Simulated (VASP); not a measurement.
OSZICAR of a VASP run on P₂Ru (space group Pnnm):

**OSZICAR**
```
       N       E                     dE             d eps       ncg     rms          rms(c)
DAV:   1     0.302014767422E+03    0.30201E+03   -0.19360E+04  6048   0.109E+03
DAV:   2    -0.307278568715E+02   -0.33274E+03   -0.32211E+03  5960   0.345E+02
DAV:   3    -0.511412624576E+02   -0.20413E+02   -0.19856E+02  6296   0.772E+01
DAV:   4    -0.516470069106E+02   -0.50574E+00   -0.50322E+00  5840   0.116E+01
DAV:   5    -0.516615827748E+02   -0.14576E-01   -0.14565E-01  6384   0.193E+00    0.284E+01
DAV:   6    -0.505978539259E+02    0.10637E+01   -0.12287E+01  5880   0.259E+01    0.857E+00
DAV:   7    -0.501773480317E+02    0.42051E+00   -0.45445E+00  5728   0.164E+01    0.901E+00
DAV:   8    -0.500055577127E+02    0.17179E+00   -0.56937E-01  5664   0.602E+00    0.111E+00
DAV:   9    -0.500013853238E+02    0.41724E-02   -0.72964E-02  6192   0.156E+00    0.422E-01
DAV:  10    -0.500010990005E+02    0.28632E-03   -0.28258E-03  5640   0.347E-01    0.246E-01
DAV:  11    -0.500009382196E+02    0.16078E-03   -0.70186E-04  6056   0.190E-01    0.814E-02
DAV:  12    -0.500009305153E+02    0.77043E-05   -0.70785E-05  5816   0.537E-02    0.263E-02
DAV:  13    -0.500009300609E+02    0.45444E-06   -0.58352E-06  5360   0.133E-02
   1 F= -.50000930E+02 E0= -.50000930E+02  d E =-.153969E-10  mag=    -0.0000    -0.0000    -0.0000
```

**Question.** Which electronic solver shows in the log?

**Answer.** It is blocked Davidson (ALGO = Normal, or the opening steps of other solvers). The INCAR had ALGO = Normal.

**Question.** How was spin treated?

**Answer.** With non-collinear spinors: mag has three components.

**Question.** Can the final energy be trusted as converged?

**Answer.** The calculation finished and met its thresholds. It stopped with EDIFF = 1E-6, NELM = 100 (LDA (Ceperley-Alder, Perdew-Zunger) with spin-orbit coupling, plane waves, VASP's LDA PAW potentials (set 64)).

The structure comes from a computed database's P2Ru entry; how it stands against other phases isn't given here. The cell was not relaxed at this level. The run is one of a series of settings (GGA_COMPAT = .FALSE., LNONCOLLINEAR = .TRUE., LSORBIT = .TRUE., MAGMOM = 0.0 0.0 0.0 0.0 0.0 0.0 0.0 0.0 0.0 0.0 0.0 0.0 0.0 0.0 0.0 0.0 0.0 0.0, program vasp_ncl against the base run), some of them coarse on purpose.
